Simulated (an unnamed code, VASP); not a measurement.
## Cross-check of AlNi3 between VASP and the unnamed code

Wanted: the spread between two codes on one cell, functional and k mesh. The cell is taken from a series of VASP runs on this material, whose earlier steps may have relaxed, scaled or displaced it; both programs get it as it stands.

Main program and level: unnamed code; plane waves, with VASP 6.6.1 beside it; single point at PBEsol and band structure at PBEsol.

### Step 1. The starting structure

Symmetry: Pm-3m, No. 221, cubic system. Conventional cell: a = 3.523 Å, b = 3.523 Å, c = 3.523 Å, α = 90.00°, β = 90.00°, γ = 90.00°. Nearest to Al lie 12 Ni at 2.49 Å. Nearest to Ni lie 4 Al at 2.49 Å and 8 Ni at 2.49 Å. Ni has 4 Al at 2.49 Å and 8 Ni at 2.49 Å nearest. Farther neighbours are not listed.

### Step 2. The unnamed code: single point, PBEsol

The unnamed code runs on its default PAW (the set named soft_2) files.

A single point gives forces, pressure and levels at one fixed geometry, so differences don't come from the geometry; what else differs is listed under the comparison.

The input, input.yaml:

```yaml
crystal:
  lattice:
    - [7.0461094534, 0.0, 0.0]
    - [3.5230547267, 3.5230547267, 0.0]
    - [0.0, 0.0, 3.5230547267]
  atoms:
    - { symbol: Al, position: [0.0, 0.0, 0.0] }
    - { symbol: Al, position: [0.5, 0.0, 0.0] }
    - { symbol: Ni, position: [0.75, 0.5, 0.5], spin: 1.0 }
    - { symbol: Ni, position: [0.25, 0.5, 0.5], spin: -1.0 }
    - { symbol: Ni, position: [0.25, 0.0, 0.5], spin: 1.0 }
    - { symbol: Ni, position: [0.75, 0.0, 0.5], spin: -1.0 }
    - { symbol: Ni, position: [0.0, 0.5, 0.0], spin: 1.0 }
    - { symbol: Ni, position: [0.5, 0.5, 0.0], spin: -1.0 }
hamiltonian:
  xc: pbesol
  pseudopotentials: { kind: paw }
magnetization:
  spin_polarized: true
kpoints:
  mp_grid: { grid: [6, 6, 6] }
scf:
  occupations: { method: methfessel_paxton, width: 0.2 }
  n_extra_bands: 11
output:
  forces: true
  stress: true
  eigenvalues: true
```

Run with:

```bash
dft run input.yaml --threads 4 --pin off --max-ram 9216MiB --backend cpu --events-out ev --progress --plain --runs-dir out
```

Numbers of over 12 decimals in the logs are rounded to 6 here.

The program printed:

```text
scf.n_extra_bands = 11 over 57 filled bands (N_el = 114.0): the run solves 68 bands
Engine: dft, x86_64-unknown-linux-gnu
Pseudopotentials: kind: paw
Pseudopotential: Al, paw, valence charge 3, recommended cutoff 420 eV (normal), Al.paw
Pseudopotential: Ni, paw, valence charge 18, recommended cutoff 420 eV (normal), Ni.paw
Functional definition: PBEsol
  exchange = pbesol_x
  correlation = pbesol_c
Crystal: 8 atoms, lattice volume = 87.456 Å³
Basis set: ecut = 420 eV, 1719 PW (Γ), exchange–correlation on 96×72×48 points (8 copies of the dense FFT grid, shifted against one another)
Bands: 68, of which v1, the nominal top of the filled ones, is band 57 counted from 1 (56 counted from 0)
Symmetry: 4 space group operations
Space group: Pmm2 (ITA 25), of the structure as read, at distance tolerance 4.4e-5 Å
Magnetic group: BNS 25.64 (UNI 162), of the structure as read, at distance tolerance 4.4e-5 Å
k-points: 64 of 216 (time reversal used)
Non-local potential: Al, projectors of the file, l = 0: 2, l = 1: 2, l = 2: 1
Non-local potential: Ni, projectors of the file, l = 0: 3, l = 1: 2, l = 2: 3, l = 3: 1
PAW form: soft (Blöchl's): semilocal exchange-correlation on the pseudo side does not see the compensation charge
PAW frozen core: Al, regenerated for the run's functional, and the local potential with it (the file was generated under x = pbe(κ = 0.804, μ = 0.219515), c = pbe(β = 0.066725))
PAW frozen core: Ni, regenerated for the run's functional, and the local potential with it (the file was generated under x = pbe(κ = 0.804, μ = 0.219515), c = pbe(β = 0.066725))
PAW one-centre angular grid: Al, 110 points (default); XC on 64 Gauss nodes
PAW one-centre angular grid: Ni, 590 points (default); XC on 64 Gauss nodes
Initial density: superposition of atomic densities (chi_scale 0.1, normalization cell)
Starting moments: Σ|m| = 6 μB on 6 of 8 sites
Starting magnetic order: antiferromagnet; a translation exchanges its spin sublattices: spin-degenerate at every k-point
Initial wavefunctions: pseudopotential atomic-orbital guess
Functional: x = pbesol(κ = 0.804, μ = 0.123457), c = pbesol(β = 0.046)
SCF iter   1: F=—  HF=-35877.814671 eV  |F-HF|=—  |Δ(HF+E_count)|=         —  Δρ=1.08e-1 (↑1.08e-1 ↓1.08e-1)  dr2=5.12e0  dr2_m=7.22e0  M=0.000 μB ∫|m|=1.308 μB  β_m=0.30  ethr=3.10e-3  ⟨swp⟩=5.1  Hψ=13618  notcnv=0  defer=15
Mixer restart at iter 1: flushing history
preconditioner: auto → Kerker (q_TF=auto, 2.852 Å⁻¹)  [metal: Δε(μ)=0.002 eV  Ē_g=6.403 eV  σ=0.200 eV  W_gap=0.01  n_scr=38 (ndim 8)  ℏωp=32.3 eV  f_vac=0.000  D(μ)=8.30/eV (n_scr^D=104)]
spin=Collinear: Kerker preconditioning applied to the charge; magnetization (m = ρ↑ − ρ↓) channel mixes plain (no charge-response kernel on spin).
SCF iter   2: F=—  HF=-35876.023228 eV  |F-HF|=—  |Δ(HF+E_count)|=    1.79e0  Δρ=7.47e-2 (↑7.47e-2 ↓7.47e-2)  dr2=6.96e-1  dr2_m=4.20e0  M=0.000 μB ∫|m|=1.044 μB  β_m=0.47  ethr=3.10e-3  ⟨swp⟩=2.0  Hψ=7182  notcnv=0  defer=218
SCF iter   3: F=—  HF=-35879.794138 eV  |F-HF|=—  |Δ(HF+E_count)|=    3.77e0  Δρ=4.85e-2 (↑4.85e-2 ↓4.85e-2)  dr2=6.76e-1  dr2_m=1.75e0  M=0.000 μB ∫|m|=0.646 μB  β_m=0.73  ethr=6.11e-4  ⟨swp⟩=2.1  Hψ=7020  notcnv=0  defer=218
SCF iter   4: F=—  HF=-35882.683662 eV  |F-HF|=—  |Δ(HF+E_count)|=    2.89e0  Δρ=2.91e-2 (↑2.91e-2 ↓2.91e-2)  dr2=1.76e0  dr2_m=1.33e-1  M=0.000 μB ∫|m|=0.166 μB  β_m=0.74  ethr=5.93e-4  ⟨swp⟩=2.0  Hψ=7044  notcnv=0  defer=249
SCF iter   5: F=—  HF=-35882.564976 eV  |F-HF|=—  |Δ(HF+E_count)|=   1.19e-1  Δρ=4.58e-3 (↑4.58e-3 ↓4.58e-3)  dr2=4.35e-2  dr2_m=3.16e-4  M=0.000 μB ∫|m|=0.011 μB  β_m=0.87  ethr=5.93e-4  ⟨swp⟩=2.8  Hψ=8269  notcnv=0  defer=252
SCF iter   6: F=—  HF=-35882.569610 eV  |F-HF|=—  |Δ(HF+E_count)|=   4.63e-3  Δρ=2.97e-3 (↑2.97e-3 ↓2.97e-3)  dr2=2.32e-2  dr2_m=4.75e-4  M=0.000 μB ∫|m|=0.014 μB  β_m=0.78  ethr=3.81e-5  ⟨swp⟩=2.0  Hψ=7076  notcnv=0  defer=251
SCF iter   7: F=—  HF=-35882.567363 eV  |F-HF|=—  |Δ(HF+E_count)|=   2.25e-3  Δρ=2.74e-3 (↑2.74e-3 ↓2.74e-3)  dr2=1.72e-2  dr2_m=2.05e-4  M=0.000 μB ∫|m|=0.009 μB  β_m=0.60  ethr=2.04e-5  ⟨swp⟩=2.0  Hψ=7753  notcnv=0  defer=251
SCF iter   8: F=—  HF=-35882.564481 eV  |F-HF|=—  |Δ(HF+E_count)|=   2.88e-3  Δρ=7.39e-4 (↑7.39e-4 ↓7.39e-4)  dr2=1.29e-3  dr2_m=1.20e-5  M=0.000 μB ∫|m|=0.003 μB  β_m=0.80  ethr=1.51e-5  ⟨swp⟩=2.0  Hψ=5370  notcnv=0  defer=251
SCF iter   9: F=—  HF=-35882.564230 eV  |F-HF|=—  |Δ(HF+E_count)|=   2.51e-4  Δρ=1.16e-4 (↑1.16e-4 ↓1.16e-4)  dr2=3.30e-5  dr2_m=4.38e-8  M=0.000 μB ∫|m|=0.000 μB  β_m=0.89  ethr=1.13e-6  ⟨swp⟩=2.1  Hψ=6426  notcnv=0  defer=251
[...]
iteration 11: the input's own smearing fills from here on; a Gaussian of 0.2 eV has filled iterations ahead of it
[...]
SCF 1 converged in 16 iterations: F = -35882.469017 eV  dr2 = 9.28e-8
  greatest PAW one-centre occupation: 1.001 electrons in one spin orbital (limit 2), on the Ni atom at site 3 (counted from 0), in its partial waves of l = 1
Initial density: read from a saved state, or passed on in memory by an earlier SCF of this step, an earlier step, the calling program or the single point that the run made first
[...]
spin=Collinear: Kerker preconditioning applied to the charge; magnetization (m = ρ↑ − ρ↓) channel mixes plain (no charge-response kernel on spin).
[...]
SCF iter   3: F=—  HF=-35882.488536 eV  |F-HF|=—  |Δ(HF+E_count)|=   5.95e-4  S|Δr|=    0.00e0  Δρ=1.39e-3 (↑1.33e-3 ↓1.39e-3)  dr2=2.58e-3  dr2_m=7.00e-4  M=1.387 μB ∫|m|=1.706 μB  β_m=0.25  ethr=9.05e-9  ⟨swp⟩=3.0  Hψ=18670  notcnv=0
SCF iter   4: F=—  HF=-35882.488602 eV  |F-HF|=—  |Δ(HF+E_count)|=   6.61e-5  S|Δr|=    0.00e0  Δρ=2.79e-4 (↑2.70e-4 ↓2.79e-4)  dr2=2.81e-5  dr2_m=4.22e-5  M=1.430 μB ∫|m|=1.766 μB  β_m=0.41  ethr=9.05e-9  ⟨swp⟩=3.0  Hψ=19100  notcnv=0
SCF iter   5: F=—  HF=-35882.488612 eV  |F-HF|=—  |Δ(HF+E_count)|=   9.83e-6  S|Δr|=    0.00e0  Δρ=1.52e-4 (↑1.02e-4 ↓1.52e-4)  dr2=9.67e-6  dr2_m=7.63e-6  M=1.437 μB ∫|m|=1.779 μB  β_m=0.65  ethr=9.05e-9  ⟨swp⟩=2.0  Hψ=13551  notcnv=0
SCF iter   6: F=—  HF=-35882.488624 eV  |F-HF|=—  |Δ(HF+E_count)|=   1.23e-5  S|Δr|=    0.00e0  Δρ=1.37e-4 (↑1.37e-4 ↓9.55e-5)  dr2=2.37e-5  dr2_m=8.04e-7  M=1.434 μB ∫|m|=1.778 μB  β_m=0.49  ethr=8.48e-9  ⟨swp⟩=2.0  Hψ=13911  notcnv=0
SCF iter   7: F=—  HF=-35882.488621 eV  |F-HF|=—  |Δ(HF+E_count)|=   3.24e-6  S|Δr|=    0.00e0  Δρ=3.17e-5 (↑3.17e-5 ↓2.47e-5)  dr2=3.11e-7  dr2_m=5.12e-7  M=1.434 μB ∫|m|=1.779 μB  β_m=0.71  ethr=8.48e-9  ⟨swp⟩=2.1  Hψ=13530  notcnv=0
SCF iter   8: F=—  HF=-35882.488622 eV  |F-HF|=—  |Δ(HF+E_count)|=   5.29e-7  S|Δr|=    0.00e0  Δρ=5.54e-5 (↑3.35e-5 ↓5.54e-5)  dr2=5.13e-6  dr2_m=2.54e-7  M=1.435 μB ∫|m|=1.781 μB  β_m=0.71  ethr=2.73e-10  ⟨swp⟩=2.0  Hψ=15578  notcnv=0
SCF iter   9: F=—  HF=-35882.488621 eV  |F-HF|=—  |Δ(HF+E_count)|=   2.61e-7  S|Δr|=    0.00e0  Δρ=2.34e-5 (↑1.09e-5 ↓2.34e-5)  dr2=2.00e-7  dr2_m=1.98e-7  M=1.435 μB ∫|m|=1.782 μB  β_m=0.76  ethr=2.73e-10  ⟨swp⟩=2.6  Hψ=15156  notcnv=0
iter 10 did not close the SCF: its close was put off for a magnetic moment that had not settled (scf_convergence_deferred on its scf_iter line)
SCF iter  10: F=-35882.488621 eV  HF=-35882.488621 eV  |F-HF|=2.80e-9  |Δ(HF+E_count)|=   3.70e-8  S|Δr|=    0.00e0  Δρ=3.96e-6 (↑2.97e-6 ↓3.96e-6)  dr2=5.50e-9  dr2_m=8.59e-9  M=1.434 μB ∫|m|=1.780 μB  β_m=0.88  ethr=8.77e-11  ⟨swp⟩=2.3  Hψ=27366  notcnv=0
SCF iter  11: F=-35882.488621 eV  HF=-35882.488621 eV  |F-HF|=6.73e-8  |Δ(HF+E_count)|=   6.06e-9  S|Δr|=    0.00e0  Δρ=6.11e-6 (↑3.59e-6 ↓6.11e-6)  dr2=6.82e-8  dr2_m=1.40e-9  M=1.435 μB ∫|m|=1.781 μB  ethr=4.82e-12  ⟨swp⟩=1.9  Hψ=25085  notcnv=0
SCF 4 converged in 11 iterations: F = -35882.488621 eV  dr2 = 6.82e-8
  greatest PAW one-centre occupation: 1.001 electrons in one spin orbital (limit 2), on the Ni atom at site 4 (counted from 0), in its partial waves of l = 1
WARN: the starting moments were not kept: 3 of 6 ended reversed and 3 kept their direction, counting a site from 0.1 of the cell's largest site moment. The largest reversed, site 7 (counted from 0, in the order of the report's site_moments_mub), started with -1.0 μB and closes at +2.7e-1 μB in its sphere. The starting moments cancel, and the net magnetisation is 1.5e0 μB in size, over 0.1 of its absolute magnetisatio [...]
this state was not tested for a lower state beside it, because cold or Methfessel-Paxton smearing, or corrected tetrahedra, fill the levels in a way that the test cannot read (fill_not_monotonic; see scf.lower_state_search)
SCF converged after 11 iterations
Magnetization: 1.4345 μB (57.7173 up, 56.2827 down)
Absolute magnetization: 1.7816 μB (∫|ρ↑−ρ↓|, with the PAW one-centre terms)
Spin contamination: 0.0182 ħ² per cell (⟨S²⟩ above its minimum at these occupations)
Per-site moments (μB) at R_I (Å): [(-0.016391, 1.027610), (-0.016391, 1.027610), (0.263521, 1.027610), (0.263518, 1.027610), (0.263521, 1.027610), (0.263518, 1.027610), (0.267178, 1.027610), (0.267151, 1.027610)]
Free energy (F): -35882.488621 eV
Harris-Foulkes:  -35882.488621 eV  (|F-HF|=6.73e-8)
Internal energy: -35882.497124 eV  (E = F + TS)
E sigma→0 (E₀):  -35882.490747 eV
Entropy (-TS):   0.008502 eV (1.063 meV/atom)
Fermi energy:    16.298515 eV
Step filling:    the computed levels leave a gap of 0.0000 eV = 0.0 smearing widths at the electron count; against every level under it full and every level over it empty, smearing changes F+E_penalty+E_count by -0.063 meV and its σ→0 estimate by -2.188 meV
--- Per-component energies (eV) ---
  E_band       = -1811.295005
  E_kinetic    = 1759.823029
  E_local      = -23730.293389  (includes V_loc(G=0)·N_el)
  E_nonlocal   = 3839.227819
  E_hartree    = 10098.325807
  E_xc         = -592.488008
  E_vxc        = -723.204046  (∫ρ·V_xc dr)
  E_paw        = -10481.958559  (= ΣΔE_a)
  E_vpaw       = -3153.516330  (= ΣTr[D̂ρ^β])
  E_aug_tail   = 0.003249  (compensation charges beyond the density's cutoff)
  E_ewald      = -16776.359084
  E_core_change = 1.222011  (= ΣΔE_core)
  E_smearing   = 0.008502  (= −TS)
  E_closure    = 0.000000  (closes the sum)
  Σ components = -35882.488621   (vs F -35882.488621, Δ=0.00e0)
--- Forces (eV/Å), atoms counted from 1 ---
  atom   1  Al    -0.00000765    -0.00000765     0.00000000
  atom   2  Al     0.00000765     0.00000765     0.00000000
  atom   3  Ni    -0.00003028     0.00000000     0.00000000
  atom   4  Ni     0.00003027     0.00000001     0.00000000
  atom   5  Ni     0.00000000    -0.00003028     0.00000000
  atom   6  Ni     0.00000001     0.00003027     0.00000000
  atom   7  Ni     0.00000236     0.00000236     0.00000000
  atom   8  Ni    -0.00000235    -0.00000235     0.00000000
  max |Σ_I F_I| component: 5.44e-9 eV/Å
--- Stress (GPa, compression-positive) ---
       -0.612518       0.000000       0.000000
        0.000000      -0.612518       0.000000
        0.000000       0.000000      -0.880967
  P = ⅓ Tr σ = -0.7020 GPa (-7.020 kbar)
--- Band table (eV; the first three rows and the last of 128) ---
  k-point 0 ↑: bands = [... 53 lower, 16.0602, 16.2451, 16.2451, 16.2549, 17.1253, 17.1253, 17.1253, 17.1981, ... 7 higher]
  k-point 1 ↑: bands = [... 53 lower, 15.6863, 15.7505, 15.9343, 16.0838, 16.2552, 17.0263, 17.0263, 18.1279, ... 7 higher]
  k-point 2 ↑: bands = [... 53 lower, 15.5232, 15.6178, 15.8079, 15.9341, 16.2558, 16.4653, 16.4653, 19.8406, ... 7 higher]
  k-point 63 ↓: bands = [... 53 lower, 15.5411, 15.8388, 15.8388, 16.3429, 16.3429, 18.1735, 18.1735, 18.4787, ... 7 higher]
```

Run time: 2.8 min. Hardware: 4 threads of Intel Xeon Platinum 8488C (Sapphire Rapids), shared host; peak memory 2.6 GiB.

The run ends at a pressure of -0.70 GPa.

[end of part 1 of 3]

[Lines on the potential files, build, host, timing and source positions are cut from VASP's logs without a mark.]

[Logs are printed without paths, hosts, clocks, repeated set-up lines and the standing remarks that a program may print on its own settings, such as how far it seeks lower states.]

[Hosts, paths, dates, database ids (printed as entryN), source tags and the programs' standing remarks are cut or masked in the printed files.]
